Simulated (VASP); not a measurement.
# NaBeBr3 (perovskite type (invented)) (Pm-3m) in VASP: further runs

Runs on NaBeBr3 (perovskite type (invented)). Level: PBE. Tasks: single point.

Program: VASP 6.6.1. These are calculated values, not measurements. Logs are shortened: lines on timing, memory, paths and dates and some standing lists are left out, and cuts for length are marked.

## (1) The cell of the first run

The structure is cubic, space group Pm-3m (No. 221). The conventional cell has a = 4.955 Å, b = 4.955 Å, c = 4.955 Å, α = 90.00°, β = 90.00°, γ = 90.00°. Na (site symmetry m-3m) has 12 Br at 3.50 Å and 8 Be at 4.29 Å within 4.6 Å. Be (site symmetry m-3m) has 6 Br at 2.48 Å within 3.3 Å. Br (site symmetry 4/mmm) has 2 Be at 2.48 Å within 3.3 Å.

## (2) Single point, PBE

The input, INCAR:

```
SYSTEM = NaBeBr3
  ALGO = Normal
  EDIFF = 1E-6
  ENCUT = 520
  GGA = PE
  ISIF = 2
  ISMEAR = 0
  LASPH = .True.
  LCHARG = .False.
  LREAL = .False.
  LWAVE = .False.
  NBANDS = 23
  NELM = 80
  PREC = Accurate
  SIGMA = 0.01
```

The input, KPOINTS:

```
k-points
0
Gamma
  6 6 6
  0 0 0
```

The input, POSCAR:

```
NaBeBr3
1.0
    4.9554749052      0.0000000000      0.0000000000
    0.0000000000      4.9554749052      0.0000000000
    0.0000000000      0.0000000000      4.9554749052
Na Be Br
1 1 3
Direct
    0.0000000000      0.0000000000      0.0000000000
    0.5000000000      0.5000000000      0.5000000000
    0.5000000000      0.5000000000      0.0000000000
    0.5000000000      0.0000000000      0.5000000000
    0.0000000000      0.5000000000      0.5000000000
```

Potentials or basis: VASP PAW PBE potentials, release 64 (Na_pv, Be, Br).

Launch:

```console
$ cat potpaw_PBE.64/Na_pv/POTCAR potpaw_PBE.64/Be/POTCAR potpaw_PBE.64/Br/POTCAR > POTCAR
$ mpirun -np 1 vasp_std > vasp.out
```

OUTCAR:

```text
SYSTEM = NaBeBr3
   EDIFF = 1E-6
   ENCUT = 520
   GGA = PE
   ISIF = 2
   ISMEAR = 0
   LASPH = .True.
   LREAL = .False.
   NELM = 80
   PREC = Accurate

 ion  position               nearest neighbor table
   1  0.000  0.000  0.000-
   2  0.500  0.500  0.500-   3 2.48   4 2.48   5 2.48   3 2.48   4 2.48   5 2.48
   3  0.500  0.500  0.000-   2 2.48   2 2.48
   4  0.500  0.000  0.500-   2 2.48   2 2.48
   5  0.000  0.500  0.500-   2 2.48   2 2.48

  LATTYP: Found a simple cubic cell.
 ALAT       =     4.9554749052

  Lattice vectors:

 A1 = (   4.9554749052,   0.0000000000,   0.0000000000)
 A2 = (   0.0000000000,   4.9554749052,   0.0000000000)
 A3 = (   0.0000000000,   0.0000000000,   4.9554749052)

Analysis of symmetry for initial positions (statically):
=====================================================================
 Subroutine PRICEL returns:
 Original cell was already a primitive cell.

 Routine SETGRP: Setting up the symmetry group for a
 simple cubic supercell.

 Subroutine GETGRP returns: Found 48 space group operations
 (whereof 48 operations were pure point group operations)
 out of a pool of 48 trial point group operations.

The static configuration has the point symmetry O_h .

Analysis of symmetry for dynamics (positions and initial velocities):
=====================================================================
 Subroutine PRICEL returns:
 Original cell was already a primitive cell.

 Routine SETGRP: Setting up the symmetry group for a
 simple cubic supercell.

 Subroutine GETGRP returns: Found 48 space group operations
 (whereof 48 operations were pure point group operations)
 out of a pool of 48 trial point group operations.

The dynamic configuration has the point symmetry O_h .

 Subroutine INISYM returns: Found 48 space group operations
 (whereof 48 operations are pure point group operations),
 and found     1 'primitive' translations

----------------------------------------------------------------------------------------

                                     Primitive cell

  volume of cell :     121.6903

  direct lattice vectors                    reciprocal lattice vectors
     4.955474905  0.000000000  0.000000000     0.201797006  0.000000000  0.000000000
     0.000000000  4.955474905  0.000000000     0.000000000  0.201797006  0.000000000
     0.000000000  0.000000000  4.955474905     0.000000000  0.000000000  0.201797006

  length of vectors
     4.955474905  4.955474905  4.955474905     0.201797006  0.201797006  0.201797006

  position of ions in fractional coordinates (direct lattice)
     0.000000000  0.000000000  0.000000000
     0.500000000  0.500000000  0.500000000
     0.500000000  0.500000000  0.000000000
     0.500000000  0.000000000  0.500000000
     0.000000000  0.500000000  0.500000000

  ion indices of the primitive-cell ions
   primitive index   ion index
                 1           1
                 2           2
                 3           3
                 4           4
                 5           5

----------------------------------------------------------------------------------------

 KPOINTS: k-points

Automatic generation of k-mesh.
 Grid dimensions read from file:
 generate k-points for:    6    6    6

 Generating k-lattice:

  Cartesian coordinates                     Fractional coordinates (reciprocal lattice)
     0.033632834  0.000000000  0.000000000     0.166666667  0.000000000  0.000000000
     0.000000000  0.033632834  0.000000000     0.000000000  0.166666667  0.000000000
     0.000000000  0.000000000  0.033632834     0.000000000  0.000000000  0.166666667

  Length of vectors
     0.033632834  0.033632834  0.033632834

  Shift w.r.t. Gamma in fractional coordinates (k-lattice)
     0.000000000  0.000000000  0.000000000

 Subroutine IBZKPT returns following result:
 ===========================================

 Found     20 irreducible k-points:

 Following reciprocal coordinates:
            Coordinates               Weight
  0.000000  0.000000  0.000000      1.000000
  0.166667  0.000000  0.000000      6.000000
  0.333333  0.000000  0.000000      6.000000
  0.500000  0.000000  0.000000      3.000000
  0.166667  0.166667  0.000000     12.000000
  0.333333  0.166667  0.000000     24.000000
[... 12 lines left out ...]
  0.500000  0.500000  0.333333      6.000000
  0.500000  0.500000  0.500000      1.000000
   k-points           NKPTS =     20   k-points in BZ     NKDIM =     20   number of bands    NBANDS=     23
   number of dos      NEDOS =    301   number of ions     NIONS =      5
   total plane-waves  NPLWV =  64000
   dimension x,y,z NGX =    40 NGY =   40 NGZ =   40
   dimension x,y,z NGXF=    80 NGYF=   80 NGZF=   80
   ions per type =               1   1   3
   NGX,Y,Z   is equivalent  to a cutoff of  13.42, 13.42, 13.42 a.u.
   NGXF,Y,Z  is equivalent  to a cutoff of  26.84, 26.84, 26.84 a.u.
 SYSTEM =  NaBeBr3
   PREC   = accura    normal or accurate (medium, high low for compatibility)
   ISTART =      0    job   : 0-new  1-cont  2-samecut
   ICHARG =      2    charge: 1-file 2-atom 10-const
   ISPIN  =      1    spin polarized calculation?
   LNONCOLLINEAR =      F non collinear calculations
   LSORBIT =      F    spin-orbit coupling
   LASPH  =      T    aspherical Exc in radial PAW
   ENCUT  =  520.0 eV  38.22 Ry    6.18 a.u.   9.21  9.21  9.21*2*pi/ulx,y,z
   NELM   =     80;   NELMIN=  2; NELMDL= -5     # of ELM steps
   EDIFF  = 0.1E-05   stopping-criterion for ELM
   LREAL  =      F    real-space projection
   EDIFFG = 0.1E-04   stopping-criterion for IOM
   NSW    =      0    number of steps for IOM
   IBRION =     -1    ionic relax: 0-MD 1-quasi-New 2-CG
   NFREE  =      0    steps in history (QN), initial steepest desc. (CG)
   ISIF   =      2    stress and relaxation
   ISYM   =      2    0-nonsym 1-usesym 2-fastsym
   POTIM  = 0.5000    time-step for ionic-motion
   TEBEG  =    0.0;   TEEND  =   0.0 temperature during run
   PSTRESS=    0.0 pullay stress
   NELECT =      30.0000    total number of electrons
   NUPDOWN=      -1.0000    fix difference up-down
   EMIN   =  10.00;   EMAX   =-10.00  energy-range for DOS
   EFERMI =   0.00;   METHOD = LEGACY
   ISMEAR =     0;   SIGMA  =   0.01  broadening in eV -4-tet -1-fermi 0-gaus
   EFERMI_NEDOS =   21; number of points for ismear=-14 and -15
   IALGO  =     38    algorithm
   IMIX   =      4    mixing-type and parameters
     AMIX     =   0.40;   BMIX     =  1.00
     AMIX_MAG =   1.60;   BMIX_MAG =  1.00
  volume/ion in A,a.u.               =      24.34       164.24
  Fermi-wavevector in a.u.,A,eV,Ry     =   1.026510  1.939823 14.336777  1.053723
  Thomas-Fermi vector in A             =   2.160407
   LORBIT       =      0    0 simple, 1 ext, 2 COOP (PROOUT), +10 PAW based schemes
   GGA     = PE    functional components
   LHFCALC =     F    Hartree Fock is set to
   AEXX    =    0.0000 exact exchange contribution
   IVDW    =     0    specifies the selected vdW correction
   LEPSILON=     F    determine dielectric tensor
   LRPA    =     F    only Hartree local field effects (RPA)
 non-spin polarized calculation
 Gauss-broadening in eV      SIGMA  =   0.01
  energy-cutoff  :      520.00
  volume of cell :      121.69
 maximum number of plane-waves:      3328
 NGX is ok and might be reduce to    40
   NGX = 19   NGY = 19   NGZ = 19

 number of electron      29.9999991 magnetization

 Free energy of the ion-electron system (eV)
  ---------------------------------------------------
  ext. energy  EPLUGINS =         0.00000000
  ---------------------------------------------------
  free energy    TOTEN  =       -14.32886499 eV

  energy without entropy =      -14.32886499  energy(sigma->0) =      -14.32886499

 E-fermi :   1.2358     XC(G=0):  -8.4071

 val. band max:        1.1903535139   @ k =   0.5000   0.5000   0.5000
 cond. band min:       2.1630809401   @ k =   0.0000   0.0000   0.0000
 fundamental gap:      0.9727274261
 Fermi energy:         1.2357559448

 k-point     1 :       0.0000    0.0000    0.0000
  band No.  band energies     occupation
      1     -22.2040      2.00000
      2     -22.2040      2.00000
      3     -22.2040      2.00000
      4     -13.5457      2.00000
      5     -12.2343      2.00000
      6     -12.2343      2.00000
[... 15 lines left out ...]
     22       8.3210      0.00000
     23      10.9424      0.00000

 k-point     2 :       0.1667    0.0000    0.0000
  band No.  band energies     occupation
      1     -22.2043      2.00000
      2     -22.2040      2.00000
      3     -22.2040      2.00000
      4     -13.4801      2.00000
      5     -12.3272      2.00000
      6     -12.2309      2.00000
[... 15 lines left out ...]
     22       8.6340      0.00000
     23       9.8335      0.00000

 k-point     3 :       0.3333    0.0000    0.0000
  band No.  band energies     occupation
      1     -22.2047      2.00000
      2     -22.2040      2.00000
      3     -22.2040      2.00000
      4     -13.3055      2.00000
      5     -12.5553      2.00000
      6     -12.2242      2.00000
[... 15 lines left out ...]
     22       9.1503      0.00000
     23       9.6214      0.00000
[... 391 lines left out ...]
 k-point    19 :       0.5000    0.5000    0.3333
  band No.  band energies     occupation
      1     -22.2046      2.00000
      2     -22.2046      2.00000
      3     -22.2044      2.00000
      4     -12.6911      2.00000
      5     -12.6857      2.00000
      6     -12.6857      2.00000
[... 15 lines left out ...]
     22       9.5549      0.00000
     23      10.4027      0.00000

 k-point    20 :       0.5000    0.5000    0.5000
  band No.  band energies     occupation
      1     -22.2046      2.00000
      2     -22.2046      2.00000
      3     -22.2046      2.00000
      4     -12.6803      2.00000
      5     -12.6803      2.00000
      6     -12.6803      2.00000
[... 15 lines left out ...]
     22      10.4815      0.00000
     23      10.4820      0.00000

------------------------ aborting loop because EDIFF is reached ----------------------------------------

  FORCE on cell =-STRESS in cart. coord.  units (eV):
  Direction    XX          YY          ZZ          XY          YZ          ZX
  --------------------------------------------------------------------------------------
  -------------------------------------------------------------------------------------
  Total        0.0018245      0.0018245      0.0018245     -0.0000000     -0.0000000      0.0000000
  in kB        0.0240215      0.0240215      0.0240215     -0.0000000     -0.0000000      0.0000000
  external PRESSURE =       0.0240215 kB  Pullay stress =       0.0000000 kB

 VOLUME and BASIS-vectors are now :
 -----------------------------------------------------------------------------
  energy-cutoff  :      520.00
  volume of cell :      121.69
      direct lattice vectors                 reciprocal lattice vectors
     4.955474905  0.000000000  0.000000000     0.201797006  0.000000000  0.000000000
     0.000000000  4.955474905  0.000000000     0.000000000  0.201797006  0.000000000
     0.000000000  0.000000000  4.955474905     0.000000000  0.000000000  0.201797006

 POSITION                                       TOTAL-FORCE (eV/Angst)
 -----------------------------------------------------------------------------------
      0.00000      0.00000      0.00000         0.000000      0.000000      0.000000
      2.47774      2.47774      2.47774         0.000000      0.000000      0.000000
      2.47774      2.47774      0.00000         0.000000      0.000000      0.000000
      2.47774      0.00000      2.47774         0.000000      0.000000      0.000000
      0.00000      2.47774      2.47774         0.000000      0.000000      0.000000
 -----------------------------------------------------------------------------------
    total drift:                                0.000000     -0.000000     -0.000000

  FREE ENERGIE OF THE ION-ELECTRON SYSTEM (eV)
  ---------------------------------------------------
  free  energy   TOTEN  =       -14.3288649879 eV

  energy  without entropy=      -14.3288649879  energy(sigma->0) =      -14.32886499
```

It took 70 s on 1 thread of Intel Xeon Platinum 8375C at 2.90GHz (Ice Lake), shared host; peak memory 0.25 GiB.

What came out:

* Free energy: -14.3289 eV
* Pressure: 0.0 GPa
* Band gap on the k mesh: 0.97 eV (least direct gap 1.72 eV)

Levels at points of the mesh, in eV from the valence-band top:
```
           k point  band 11  band 12  band 13  band 14  band 15  band 16  band 17  band 18  band 19  band 20
(0.00, 0.00, 0.00)    -1.11    -1.11    -0.75    -0.75    -0.75     0.97     3.29     6.85     6.85     7.13
(0.50, 0.00, 0.00)    -1.77    -1.77    -1.46    -0.88    -0.88     3.92     4.43     5.72     6.39     7.79
(0.50, 0.50, 0.00)    -1.95    -1.72    -1.72    -1.01    -0.02     4.49     4.49     5.66     6.04     6.82
(0.50, 0.50, 0.50)    -0.98    -0.98     0.00     0.00     0.00     3.66     3.90     3.90     3.90     8.42
```

## (3) Single point, PBE, non-collinear spin, zero start, spin-orbit coupling

The input, INCAR:

```
SYSTEM = NaBeBr3
ALGO = Normal ; EDIFF = 1E-6
ENCUT = 520 ; GGA = PE
GGA_COMPAT = .False. ; ISIF = 2
ISMEAR = 0 ; LASPH = .True.
LCHARG = .True. ; LNONCOLLINEAR = .True.
LORBIT = 11 ; LORBMOM = .True.
LREAL = .False. ; LSORBIT = .True.
LVHAR = .True. ; LWAVE = .False.
MAGMOM = 0 0 0 0 0 0 0 0 0 0 0 0 0 0 0 ; NBANDS = 45
NELM = 150 ; PREC = Accurate
SIGMA = 0.01
```

KPOINTS is that of step 2.

POSCAR is that of step 2.

Potentials or basis: VASP PAW PBE potentials, release 64 (Na_pv, Be, Br).

Launch:

```console
$ cat potpaw_PBE.64/Na_pv/POTCAR potpaw_PBE.64/Be/POTCAR potpaw_PBE.64/Br/POTCAR > POTCAR
$ mpirun -np 1 vasp_ncl > vasp.out
```

Wall time 5.3 min (1 thread of Intel Xeon Platinum 8375C at 2.90GHz (Ice Lake), shared host); peak memory 0.54 GiB.

Results (log left out):

```
Free energy                                           : -14.4096 eV
Pressure                                              : 0.0 GPa
Net moment                                            : 0.00 μB per cell
Valence electrons inside the program's atomic spheres : Na 5.97; Be 0.64; Br 4.90
```

Moments on the atoms (μB; x, y, z):
```
Na  0.00 0.00 0.00
Be  0.00 0.00 0.00
Br  0.00 0.00 0.00
Br  0.00 0.00 0.00
Br  0.00 0.00 0.00
```
